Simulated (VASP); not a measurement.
# KLuTeS with LDA: from relaxation to properties, part 3 of 6

Wanted: the relaxed cell of KLuTeS and its properties. The cell is invented: it takes the structure of a Materials Project entry for LuCuS2 (space group 156 there), with some of its atoms replaced by other elements, volume scaled by an estimate. It may not be a known or stable phase.

VASP 6.6.1; LDA, 4f electrons in the core; plane waves and PAW (Lu_3, Te, K_sv, S); invented cell.

Still holding for the runs below: The data set Lu_3 holds the 4f electrons frozen in the core, so no f bands or f moments appear.

So far, gap on the k-mesh (eV): step 2 (rough relaxation of the start cell) 1.29; step 3 (full relaxation (LDA)) 1.25.

## (4) Density, ELF and potential (LDA)

A single point on the relaxed cell gives a clean self-consistent state, with density, ELF and potential written out.

Contents of INCAR:

```
SYSTEM = KLuTeS
PREC = Accurate
ENCUT = 400
EDIFF = 1E-06
NELM = 100
ISMEAR = -1
SIGMA = 0.05
LREAL = .FALSE.
ALGO = Normal
GGA = CA
NBANDS = 21
LORBIT = 11
LWAVE = .FALSE.
LCHARG = .TRUE.
ISIF = 2
LELF = .TRUE.
LVHAR = .TRUE.
```

Contents of POSCAR:

```
KLuTeS
1.0
    4.1148137794      0.0000000000      0.0000000000
   -2.0574068896      3.5635332836      0.0000000000
    0.0000000000      0.0000000000      8.2079933304
Lu Te K S
1 1 1 1
Direct
    0.3333333300      0.6666666700      0.9679567233
    0.0000000000      0.0000000000      0.1899317231
    0.6666666700      0.3333333300      0.4614612362
    0.6666666700      0.3333333300      0.8236503174
```

Contents of KPOINTS:

```
Automatic mesh
0
Gamma
6 6 3
0 0 0
```

Potentials, in the order of the species: Lu_3, Te, K_sv and S (PBE family, release 64).

Launch:

```bash
mpirun -np 2 vasp_std
```

The log of the run:

```text
[banner, memory and clock lines left out]
running    2 mpi-ranks, on    1 nodes
 distrk:  each k-point on    2 cores,    1 groups
 distr:  one band on    1 cores,    2 groups

 POSCAR found type information on POSCAR LuTeK S
 POSCAR found :  4 types and       4 ions
 [... a notice as in an earlier step ...]

 LDA part: xc-table for (Slater(with rela. corr.)+CA(PZ))
 , standard interpolation
|                                                                             |
|           W    W    AA    RRRRR   N    N  II  N    N   GGGG   !!!           |
|           W    W   A  A   R    R  NN   N  II  NN   N  G    G  !!!           |
|           W    W  A    A  R    R  N N  N  II  N N  N  G       !!!           |
|           W WW W  AAAAAA  RRRRR   N  N N  II  N  N N  G  GGG   !            |
|           WW  WW  A    A  R   R   N   NN  II  N   NN  G    G                |
|           W    W  A    A  R    R  N    N  II  N    N   GGGG   !!!           |
|                                                                             |
|     The number of bands has been changed from the values supplied in        |
|     The orbitals not found in the WAVECAR file will be initialized with     |
|     random numbers, which is usually adequate. For correlated               |
|     calculations, however, you should redo the groundstate calculation.     |
|     I found NBANDS = 21. Now, NBANDS = 22.                                  |
|                                                                             |

 POSCAR, INCAR and KPOINTS ok, starting setup
 FFT: planning ... GRIDC
 FFT: planning ... GRID_SOFT
 FFT: planning ... GRID
 WAVECAR not read
 entering main loop
       N       E                     dE             d eps       ncg     rms          rms(c)
DAV:   1     0.154683387723E+03    0.15468E+03   -0.11493E+04  1122   0.109E+03
DAV:   2    -0.894572443207E+01   -0.16363E+03   -0.15565E+03  1264   0.431E+02
DAV:   3    -0.210057128496E+02   -0.12060E+02   -0.11950E+02  1320   0.808E+01
DAV:   4    -0.217455231772E+02   -0.73981E+00   -0.73815E+00  1358   0.122E+01
DAV:   5    -0.218121720708E+02   -0.66649E-01   -0.66640E-01  1034   0.241E+00    0.233E+01
DAV:   6    -0.209998299766E+02    0.81234E+00   -0.18736E+00  1286   0.113E+01    0.155E+01
DAV:   7    -0.209012547229E+02    0.98575E-01   -0.11689E+00  1216   0.801E+00    0.176E+00
DAV:   8    -0.208745913826E+02    0.26663E-01   -0.25202E-01  1248   0.397E+00    0.568E-01
DAV:   9    -0.208752527842E+02   -0.66140E-03   -0.11577E-02   920   0.654E-01    0.227E-01
DAV:  10    -0.208755121467E+02   -0.25936E-03   -0.22435E-03  1386   0.277E-01    0.977E-02
DAV:  11    -0.208756517840E+02   -0.13964E-03   -0.31558E-04  1160   0.124E-01    0.435E-02
DAV:  12    -0.208756885122E+02   -0.36728E-04   -0.12205E-04   988   0.622E-02    0.316E-02
DAV:  13    -0.208756972520E+02   -0.87398E-05   -0.19865E-05  1156   0.230E-02    0.108E-02
DAV:  14    -0.208756974365E+02   -0.18443E-06   -0.20729E-06   870   0.108E-02
   1 F= -.20875697E+02 E0= -.20875697E+02  d E =-.228243E-06
```

Run time: 9.6 s. Hardware: 2 MPI ranks of Intel Xeon 6975P-C (Granite Rapids), shared host; peak memory 0.31 GiB; 16 s of CPU time.

OUTCAR, selected parts (step 4):

```text
  LATTYP: Found a hexagonal cell.
 ALAT       =     4.1148137794
 C/A-ratio  =     1.9947423554

The static configuration has the point symmetry C_3v.

 Found     17 irreducible k-points:

   k-points           NKPTS =     17   k-points in BZ     NKDIM =     17   number of bands    NBANDS=     22

   ENCUT  =  400.0 eV  29.40 Ry    5.42 a.u.   6.71  6.71 13.39*2*pi/ulx,y,z

   NELECT =      30.0000    total number of electrons

 E-fermi :   3.4886

 k-point     1 :       0.0000    0.0000    0.0000
  band No.  band energies     occupation
    ...
     11       0.0811      2.00000
     12       0.0811      2.00000
     13       1.4371      2.00000
     14       2.7977      2.00000
     15       2.7977      2.00000
     16       4.0724      0.00002
     17       5.3338      0.00000
     18       5.3338      0.00000
     19       5.6738      0.00000
     20       7.4071      0.00000
    ...

 k-point     2 :       0.1667    0.0000    0.0000
  band No.  band energies     occupation
    ...
     11      -0.2967      2.00000
     12       0.1529      2.00000
     13       1.3891      2.00000
     14       1.7450      2.00000
     15       2.4047      2.00000
     16       4.5966      0.00000
     17       5.1068      0.00000
     18       5.8376      0.00000
     19       6.1311      0.00000
     20       7.0085      0.00000
    ...

  Total       -0.0223973     -0.0223973      0.0086192     -0.0000000      0.0000000      0.0000000
  in kB       -0.2981522     -0.2981522      0.1147380     -0.0000000      0.0000000      0.0000000
  external PRESSURE =      -0.1605221 kB  Pullay stress =       0.0000000 kB

  energy-cutoff  :      400.00
  volume of cell :      120.36
      direct lattice vectors                 reciprocal lattice vectors
     4.114813779  0.000000000  0.000000000     0.243024364  0.140310181  0.000000000
    -2.057406890  3.563533284  0.000000000     0.000000000  0.280620362  0.000000000
     0.000000000  0.000000000  8.207993330     0.000000000  0.000000000  0.121832458

 POSITION                                       TOTAL-FORCE (eV/Angst)
 -----------------------------------------------------------------------------------
     -0.00000      2.37569      7.94498         0.000000      0.000000     -0.007133
      0.00000      0.00000      1.55896        -0.000000      0.000000      0.003385
      2.05741      1.18784      3.78767        -0.000000     -0.000000      0.006097
      2.05741      1.18784      6.76052         0.000000     -0.000000     -0.002349
 -----------------------------------------------------------------------------------
    total drift:                               -0.000025      0.000014      0.000128

  FREE ENERGIE OF THE ION-ELECTRON SYSTEM (eV)
  ---------------------------------------------------
  free  energy   TOTEN  =       -20.8756974365 eV

  energy  without entropy=      -20.8756972082  energy(sigma->0) =      -20.87569732

 total charge
# of ion       s       p       d       tot
------------------------------------------
    1        0.362   6.598   0.997   7.957
    2        1.351   2.173   0.013   3.538
    3        1.964   5.518   0.047   7.528
    4        1.312   2.432   0.000   3.744
--------------------------------------------------
tot          4.988  16.721   1.057  22.767

[... 2 parts as in an earlier step ...]

[... 7 further parts left out ...]
```

Numbers from this step:

* SCF cycles: 14
* bands: 22
* pressure: -0.01605 GPa

Valence electrons inside each PAW sphere by angular momentum. Sphere charges, by row:

| atom | s (e) | p (e) | d (e) | tot (e) |
| --- | --- | --- | --- | --- |
| Lu1 | 0.362 | 6.598 | 0.997 | 7.957 |
| Te2 | 1.351 | 2.173 | 0.013 | 3.538 |
| K3 | 1.964 | 5.518 | 0.047 | 7.528 |
| S4 | 1.312 | 2.432 | 0 | 3.744 |

ELF in the ac plane at fractional y = 0.333, with atoms of K and S within 0.2 Å of it. It is the smooth field of the valence electrons, not physical close to the nuclei.

Values, 24 rows by 14 columns, each cell a mean:
```
0.08 0.08 0.09 0.09 0.08 0.13 0.36 0.57 0.69 0.72 0.70 0.64 0.43 0.20
0.14 0.07 0.06 0.06 0.11 0.31 0.67 0.80 0.82 0.81 0.82 0.82 0.72 0.46
0.31 0.10 0.04 0.06 0.23 0.57 0.82 0.85 0.78 0.69 0.75 0.83 0.84 0.70
0.50 0.18 0.05 0.09 0.41 0.72 0.85 0.83 0.59 0.33 0.50 0.77 0.86 0.80
0.58 0.25 0.07 0.13 0.49 0.75 0.85 0.84 0.63 0.42 0.56 0.78 0.85 0.81
0.53 0.22 0.06 0.12 0.45 0.70 0.83 0.86 0.83 0.80 0.82 0.86 0.84 0.77
0.43 0.17 0.05 0.09 0.36 0.61 0.77 0.84 0.87 0.88 0.87 0.85 0.79 0.69
0.26 0.10 0.03 0.06 0.21 0.39 0.55 0.62 0.68 0.69 0.68 0.65 0.57 0.46
0.06 0.03 0.02 0.02 0.05 0.08 0.10 0.11 0.12 0.12 0.12 0.11 0.10 0.09
0.02 0.01 0.01 0.01 0.01 0.03 0.09 0.20 0.33 0.38 0.35 0.26 0.12 0.05
0.03 0.01 0.01 0.01 0.02 0.12 0.44 0.66 0.76 0.77 0.77 0.72 0.51 0.23
0.08 0.01 0.01 0.01 0.05 0.30 0.72 0.82 0.76 0.67 0.73 0.82 0.76 0.48
0.09 0.02 0.03 0.02 0.06 0.33 0.77 0.82 0.62 0.39 0.55 0.77 0.80 0.53
0.05 0.05 0.13 0.08 0.05 0.19 0.67 0.81 0.72 0.60 0.68 0.80 0.73 0.37
0.07 0.19 0.37 0.28 0.09 0.08 0.38 0.69 0.80 0.80 0.81 0.77 0.48 0.15
0.23 0.48 0.63 0.57 0.29 0.10 0.09 0.28 0.56 0.66 0.60 0.40 0.12 0.07
0.56 0.71 0.77 0.75 0.61 0.36 0.10 0.05 0.07 0.10 0.08 0.05 0.08 0.23
0.72 0.79 0.82 0.81 0.74 0.59 0.29 0.11 0.03 0.02 0.03 0.06 0.23 0.48
0.77 0.82 0.84 0.83 0.79 0.68 0.42 0.19 0.06 0.03 0.05 0.12 0.36 0.60
0.79 0.84 0.86 0.85 0.80 0.71 0.46 0.22 0.07 0.04 0.06 0.14 0.39 0.62
0.76 0.82 0.84 0.84 0.78 0.67 0.41 0.19 0.06 0.04 0.05 0.12 0.35 0.58
0.59 0.65 0.68 0.67 0.61 0.49 0.27 0.13 0.06 0.04 0.05 0.09 0.23 0.41
0.27 0.32 0.35 0.34 0.29 0.22 0.14 0.10 0.09 0.10 0.09 0.09 0.12 0.19
0.10 0.13 0.16 0.15 0.11 0.09 0.13 0.21 0.31 0.34 0.32 0.25 0.15 0.10
```
Columns run along a (4.1 Å), rows up along c (8.2 Å). Atoms in or near the plane, at fractional coordinates: K at (0.67, 0.46), S at (0.67, 0.82).

Electrostatic potential energy in the ac plane at fractional y = 0.333, with atoms of K and S within 0.2 Å of it. With pseudopotentials it is smooth inside the atoms' cores, unlike the true potential.

Values in eV, 24 rows by 14 columns, each cell a mean:
```
 -3  -5  -7  -6  -4  -1   0   1   0   0   0   1   1   0
 -2  -4  -6  -5  -3  -1  -1  -4 -12 -18 -14  -6  -1  -1
 -1  -2  -3  -2  -1  -1  -4 -19 -47 -52 -49 -31  -6  -1
  1   0   0   0   1   0  -9 -41 -56 -56 -56 -53 -14  -2
  2   2   2   2   2   0  -8 -39 -56 -56 -56 -52 -13  -1
  3   3   3   3   3   2  -3 -16 -43 -50 -46 -27  -4   1
  3   3   3   3   3   3   1  -2  -9 -14 -11  -5   0   2
  3   3   3   3   3   3   2   1   0  -1   0   1   2   3
  2   2   2   2   2   2   2   1   0   0   0   1   1   2
  1   2   2   2   1   1   0  -2  -4  -5  -5  -3  -1   0
  0   1   1   1   0  -1  -4  -7 -11 -12 -11  -9  -5  -2
 -1   1   1   1   0  -2  -7 -11 -16 -18 -17 -13  -8  -4
 -1   1   1   1   0  -3  -9 -14 -19 -22 -20 -16 -10  -5
  0   1   1   1   0  -2  -8 -12 -17 -20 -18 -14  -9  -4
  1   2   2   2   1   0  -4  -9 -12 -14 -13 -10  -5  -2
  1   2   2   2   2   1  -1  -3  -6  -7  -6  -4  -1   0
  1   1   1   1   1   2   1   1   0   0   0   0   1   2
  1  -1  -1  -1   0   1   2   2   2   2   2   2   2   2
 -1  -2  -3  -3  -1   1   2   3   3   3   3   3   3   2
 -1  -3  -3  -3  -1   1   3   3   4   4   4   3   3   2
  0  -2  -3  -3  -1   1   3   3   4   4   4   4   3   2
  0  -1  -2  -2  -1   1   2   3   4   4   4   3   3   1
 -1  -2  -3  -3  -1   0   2   3   3   4   3   3   2   1
 -2  -4  -6  -5  -3  -1   1   2   3   3   3   3   2   0
```
Columns run along a (4.1 Å; values clipped at the 3rd and 97th percentile), rows up along c (8.2 Å). Atoms in or near the plane, at fractional coordinates: K at (0.67, 0.46), S at (0.67, 0.82).

Valence density in the ac plane at fractional y = 0.333, with atoms of K and S within 0.2 Å of it. It is the smooth field of the valence electrons, not physical close to the nuclei.

Values in e/Å³, 24 rows by 14 columns, each cell a mean:
```
0.1 0.1 0.2 0.2 0.1 0.1 0.2 0.2 0.3 0.3 0.3 0.3 0.2 0.1
0.1 0.1 0.1 0.1 0.1 0.2 0.3 0.5 0.7 0.8 0.7 0.6 0.4 0.2
0.2 0.1 0.1 0.1 0.1 0.2 0.5 0.9 1.1 1.0 1.0 1.0 0.6 0.3
0.2 0.1 0.1 0.1 0.1 0.3 0.7 1.1 0.8 0.2 0.6 1.1 0.8 0.4
0.1 0.1 0.1 0.1 0.1 0.3 0.6 1.0 0.8 0.3 0.7 1.1 0.7 0.4
0.1 0.1 0.0 0.0 0.1 0.2 0.4 0.8 1.0 1.0 1.1 0.9 0.5 0.3
0.1 0.0 0.0 0.0 0.1 0.1 0.2 0.4 0.6 0.7 0.7 0.5 0.3 0.1
0.0 0.0 0.0 0.0 0.0 0.1 0.1 0.2 0.3 0.3 0.3 0.2 0.1 0.1
0.0 0.0 0.0 0.0 0.0 0.0 0.1 0.1 0.1 0.1 0.1 0.1 0.1 0.0
0.0 0.0 0.0 0.0 0.0 0.0 0.1 0.2 0.3 0.4 0.3 0.2 0.1 0.0
0.0 0.0 0.0 0.0 0.0 0.1 0.2 0.5 1.2 1.6 1.3 0.8 0.3 0.1
0.0 0.0 0.0 0.0 0.0 0.1 0.5 1.4 2.9 3.6 3.2 2.0 0.6 0.2
0.1 0.0 0.0 0.0 0.0 0.1 0.7 2.1 4.0 4.6 4.2 2.9 1.0 0.3
0.1 0.0 0.0 0.0 0.0 0.1 0.6 1.6 3.4 4.0 3.6 2.3 0.7 0.2
0.1 0.1 0.1 0.1 0.1 0.1 0.3 0.7 1.7 2.2 1.9 1.1 0.4 0.1
0.1 0.1 0.1 0.1 0.1 0.1 0.1 0.2 0.4 0.5 0.5 0.3 0.1 0.1
0.1 0.1 0.2 0.2 0.1 0.1 0.1 0.1 0.1 0.1 0.1 0.1 0.1 0.1
0.2 0.2 0.3 0.2 0.2 0.1 0.1 0.1 0.0 0.0 0.0 0.1 0.1 0.1
0.2 0.3 0.3 0.3 0.2 0.2 0.1 0.1 0.0 0.0 0.0 0.1 0.1 0.1
0.3 0.3 0.4 0.3 0.3 0.2 0.1 0.1 0.0 0.0 0.0 0.1 0.1 0.2
0.2 0.3 0.3 0.3 0.3 0.2 0.1 0.1 0.0 0.0 0.0 0.1 0.1 0.1
0.2 0.2 0.3 0.3 0.2 0.1 0.1 0.1 0.0 0.0 0.0 0.1 0.1 0.1
0.2 0.2 0.2 0.2 0.2 0.1 0.1 0.1 0.1 0.1 0.1 0.1 0.1 0.1
0.1 0.2 0.2 0.2 0.1 0.1 0.1 0.1 0.1 0.1 0.1 0.1 0.1 0.1
```
Columns run along a (4.1 Å), rows up along c (8.2 Å). Atoms in or near the plane, at fractional coordinates: K at (0.67, 0.46), S at (0.67, 0.82).

In this run the pressure is -0.02 GPa, small enough to go on.

(Continued in part 4 of 6.)

[Lines on the potential files, build, host, timing and source positions are cut from VASP's logs without a mark.]

[Logs are printed without paths, hosts, clocks, repeated set-up lines and the standing remarks that a program may print on its own settings, such as how far it seeks lower states.]

[Hosts, paths, dates, database ids (printed as entryN), source tags and the programs' standing remarks are cut or masked in the printed files.]

[A measured line is paired with the nearest computed mode of its activity, which favours agreement.]

[In band tables of VASP the shares of atoms and orbitals are scaled to a sum of 1 inside the atoms' spheres.]
